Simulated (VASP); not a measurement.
Method: optB88-vdW, VASP's PBE PAW potentials (set 64) (plane waves; VASP).

The input files of a VASP run:

**INCAR**
```
LWAVE = .FALSE.
LREAL = .FALSE.
ISMEAR = 0   ! Gaussian
SIGMA = 0.05   ! width (eV)
EDIFF = 1E-7
LCHARG = .FALSE.
AGGAC = 0.0
PREC = Accurate
LUSE_VDW = .TRUE.
SYSTEM = HfS2
NELM = 100   ! most electronic steps
PARAM2 = 0.22
ENCUT = 520   ! plane-wave cut-off (eV)
LMAXMIX = 6   ! l cut-off of mixed one-centre charges
ISIF = 4
GGA = BO
ALGO = Normal   ! blocked Davidson
IBRION = 2
EDIFFG = -0.01   ! ionic stop
LASPH = .TRUE.   ! aspherical one-centre terms
NSW = 30   ! most ionic steps
PARAM1 = 0.1833333333
```

**POSCAR**
```
HfS2
1
    1.8007801419    -3.1190424843     0.0000000000
    1.8007801419     3.1190424843     0.0000000000
    0.0000000000     0.0000000000     5.7964398098
Hf S
1 2
Direct
  0.0000000000   0.0000000000   0.0000000000
  0.3333330000   0.6666670000   0.2472756411
  0.6666670000   0.3333330000   0.7527243589
```

KPOINTS:
```
Automatic mesh
0
Gamma
7 7 4
0 0 0
```

POTCAR, in this order: Hf_pv S (PBE.64 set). Program: vasp_std.

What VASP printed:

File OUTCAR:
```
 ion  position               nearest neighbor table
   1  0.000  0.000  0.000-   2 2.53   3 2.53   3 2.53   2 2.53   3 2.53   2 2.53
   2  0.333  0.667  0.247-   1 2.53   1 2.53   1 2.53
   3  0.667  0.333  0.753-   1 2.53   1 2.53   1 2.53
  LATTYP: Found a hexagonal cell.
 ALAT       =     3.6015600978
 C/A-ratio  =     1.6094247083
 Subroutine PRICEL returns:
 Original cell was already a primitive cell.
 Subroutine GETGRP returns: Found 12 space group operations
The static configuration has the point symmetry D_3d.
The dynamic configuration has the point symmetry D_3d.
 Subroutine INISYM returns: Found 12 space group operations
 Subroutine IBZKPT returns following result:
 Found     28 irreducible k-points:

 Following reciprocal coordinates:
            Coordinates               Weight
  0.000000  0.000000  0.000000      1.000000
  0.142857  0.000000  0.000000      6.000000
  0.285714  0.000000  0.000000      6.000000
  0.428571  0.000000  0.000000      6.000000
  0.142857  0.142857  0.000000      6.000000
  0.285714  0.142857  0.000000     12.000000
  0.428571  0.142857  0.000000      6.000000
  0.285714  0.285714  0.000000      6.000000
  0.000000  0.000000  0.250000      2.000000
  0.142857  0.000000  0.250000      6.000000
  0.000000  0.142857  0.250000      6.000000
  0.285714  0.000000  0.250000      6.000000
  0.000000  0.285714  0.250000      6.000000
  0.428571  0.000000  0.250000      6.000000
  0.000000  0.428571  0.250000      6.000000
  0.142857  0.142857  0.250000     12.000000
  0.285714  0.142857  0.250000     12.000000
 -0.142857  0.428571  0.250000     12.000000
  0.428571  0.142857  0.250000     12.000000
  0.285714  0.285714  0.250000     12.000000
  0.000000  0.000000  0.500000      1.000000
  0.142857  0.000000  0.500000      6.000000
...
```

**OSZICAR**
```
       N       E                     dE             d eps       ncg     rms          rms(c)
DAV:   1     0.103030193188E+03    0.10303E+03   -0.11272E+04   856   0.131E+03
DAV:   2    -0.131534822765E+02   -0.11618E+03   -0.11408E+03  1071   0.265E+02
DAV:   3    -0.192094396456E+02   -0.60560E+01   -0.56647E+01  1155   0.524E+01
DAV:   4    -0.192855633259E+02   -0.76124E-01   -0.76098E-01  1135   0.696E+00
DAV:   5    -0.192871103876E+02   -0.15471E-02   -0.15469E-02  1176   0.925E-01    0.509E+01
DAV:   6    -0.174978409772E+02    0.17893E+01   -0.62668E+00   994   0.124E+01    0.381E+01
DAV:   7    -0.174617954679E+02    0.36046E-01   -0.16344E+00  1134   0.808E+00    0.381E+00
DAV:   8    -0.174170388396E+02    0.44757E-01   -0.21901E-01  1036   0.305E+00    0.166E+00
DAV:   9    -0.174131243610E+02    0.39145E-02   -0.29087E-02  1156   0.108E+00    0.671E-01
DAV:  10    -0.174132137069E+02   -0.89346E-04   -0.28535E-03  1134   0.325E-01    0.348E-01
DAV:  11    -0.174132782778E+02   -0.64571E-04   -0.42406E-04  1143   0.136E-01    0.322E-01
DAV:  12    -0.174132496791E+02    0.28599E-04   -0.10954E-04  1120   0.582E-02    0.542E-02
DAV:  13    -0.174132500514E+02   -0.37231E-06   -0.46027E-06  1137   0.162E-02    0.185E-02
DAV:  14    -0.174132500254E+02    0.26051E-07   -0.70142E-07  1205   0.588E-03
   1 F= -.17413250E+02 E0= -.17413250E+02  d E =-.174133E+02
       N       E                     dE             d eps       ncg     rms          rms(c)
DAV:   1    -0.174210364306E+02   -0.77864E-02   -0.85544E-01   847   0.493E+00    0.115E+00
DAV:   2    -0.174235046251E+02   -0.24682E-02   -0.39513E-02  1050   0.127E+00    0.653E-01
DAV:   3    -0.174233072799E+02    0.19735E-03   -0.12368E-03  1100   0.237E-01    0.234E-01
DAV:   4    -0.174232968431E+02    0.10437E-04   -0.28261E-04  1099   0.943E-02    0.875E-02
DAV:   5    -0.174232976011E+02   -0.75804E-06   -0.11630E-05  1099   0.243E-02    0.273E-02
DAV:   6    -0.174232954231E+02    0.21780E-05   -0.10635E-05  1071   0.188E-02    0.171E-02
DAV:   7    -0.174232955694E+02   -0.14631E-06   -0.11034E-06  1155   0.614E-03    0.825E-03
DAV:   8    -0.174232955264E+02    0.42965E-07   -0.29570E-07   880   0.300E-03
   2 F= -.17423296E+02 E0= -.17423296E+02  d E =-.100455E-01
       N       E                     dE             d eps       ncg     rms          rms(c)
DAV:   1    -0.174240948688E+02   -0.79930E-03   -0.39888E-01   840   0.336E+00    0.770E-01
DAV:   2    -0.174252831683E+02   -0.11883E-02   -0.18703E-02  1029   0.870E-01    0.446E-01
DAV:   3    -0.174251922733E+02    0.90895E-04   -0.53731E-04  1114   0.157E-01    0.171E-01
DAV:   4    -0.174251846094E+02    0.76640E-05   -0.13495E-04  1078   0.644E-02    0.609E-02
DAV:   5    -0.174251846310E+02   -0.21591E-07   -0.50458E-06  1106   0.163E-02    0.197E-02
DAV:   6    -0.174251835632E+02    0.10678E-05   -0.56445E-06   987   0.134E-02    0.120E-02
DAV:   7    -0.174251836384E+02   -0.75246E-07   -0.45906E-07  1036   0.416E-03
   3 F= -.17425184E+02 E0= -.17425184E+02  d E =-.119336E-01
       N       E                     dE             d eps       ncg     rms          rms(c)
DAV:   1    -0.174292903695E+02   -0.41068E-02   -0.18950E-01   840   0.302E+00    0.476E-01
DAV:   2    -0.174267904269E+02    0.24999E-02   -0.10702E-02  1092   0.689E-01    0.207E-01
DAV:   3    -0.174264474683E+02    0.34296E-03   -0.91533E-04  1119   0.178E-01    0.978E-02
DAV:   4    -0.174263553891E+02    0.92079E-04   -0.16686E-04  1102   0.791E-02    0.571E-02
DAV:   5    -0.174263360425E+02    0.19347E-04   -0.50736E-05  1071   0.447E-02    0.231E-02
DAV:   6    -0.174263366346E+02   -0.59214E-06   -0.56617E-06  1008   0.170E-02    0.106E-02
DAV:   7    -0.174263368644E+02   -0.22979E-06   -0.10916E-06  1099   0.644E-03    0.403E-03
DAV:   8    -0.174263368833E+02   -0.18884E-07   -0.77877E-08   546   0.211E-03
   4 F= -.17426337E+02 E0= -.17426337E+02  d E =-.115324E-02
       N       E                     dE             d eps       ncg     rms          rms(c)
DAV:   1    -0.174274666990E+02   -0.11298E-02   -0.62762E-02   840   0.174E+00    0.275E-01
DAV:   2    -0.174266435392E+02    0.82316E-03   -0.35317E-03  1092   0.394E-01    0.119E-01
DAV:   3    -0.174265294884E+02    0.11405E-03   -0.29759E-04  1119   0.101E-01    0.561E-02
DAV:   4    -0.174264984065E+02    0.31082E-04   -0.56696E-05  1088   0.460E-02    0.326E-02
DAV:   5    -0.174264922933E+02    0.61132E-05   -0.15937E-05  1064   0.251E-02    0.136E-02
DAV:   6    -0.174264925029E+02   -0.20967E-06   -0.18384E-06  1016   0.972E-03    0.616E-03
DAV:   7    -0.174264925852E+02   -0.82240E-07   -0.35398E-07   959   0.366E-03
   5 F= -.17426493E+02 E0= -.17426493E+02  d E =-.130895E-02
```

OUTCAR:
```
------------------------ aborting loop because EDIFF is reached ----------------------------------------
  FORCE on cell =-STRESS in cart. coord.  units (eV):
  Direction    XX          YY          ZZ          XY          YZ          ZX
  --------------------------------------------------------------------------------------
  Total        0.4829915      0.4829914      0.4831480     -0.0000000      0.0000000      0.0000000
  in kB       11.8843862     11.8843844     11.8882361     -0.0000000      0.0000000      0.0000000
  external PRESSURE =      11.8856689 kB  Pullay stress =       0.0000000 kB
  volume of cell :       65.11
      direct lattice vectors                 reciprocal lattice vectors
     1.809544902 -3.134223465 -0.000000000     0.276312569 -0.159529148 -0.000000000
     1.809544902  3.134223465  0.000000000     0.276312569  0.159529148  0.000000000
    -0.000000000 -0.000000000  5.740424270     0.000000000 -0.000000000  0.174203152
  FREE ENERGIE OF THE ION-ELECTRON SYSTEM (eV)
  ---------------------------------------------------
  free  energy   TOTEN  =       -17.4264925852 eV

  energy  without entropy=      -17.4264925852  energy(sigma->0) =      -17.42649259

 reached required accuracy - stopping structural energy minimisation
```
(Selected blocks of OUTCAR.)

### CONTCAR
```
HfS2
   1.00000000000000
     1.8095449015724603   -3.1342234647478562   -0.0000000000000000
     1.8095449015724603    3.1342234647478562    0.0000000000000000
    -0.0000000000000000   -0.0000000000000000    5.7404242697885879
  Hf              S
     1     2
Direct
     0.0000000000000000    0.0000000000000000    0.0000000000000000
     0.3333330000000032    0.6666669999999968    0.2530631428313689
     0.6666669999999968    0.3333330000000032    0.7469368571686311
```

The compound is HfS2 in the 1T layered structure. This cell is one point of a volume scan, at 0.97 of the reference volume. Symmetry was kept, so distortions that lower it aren't found.
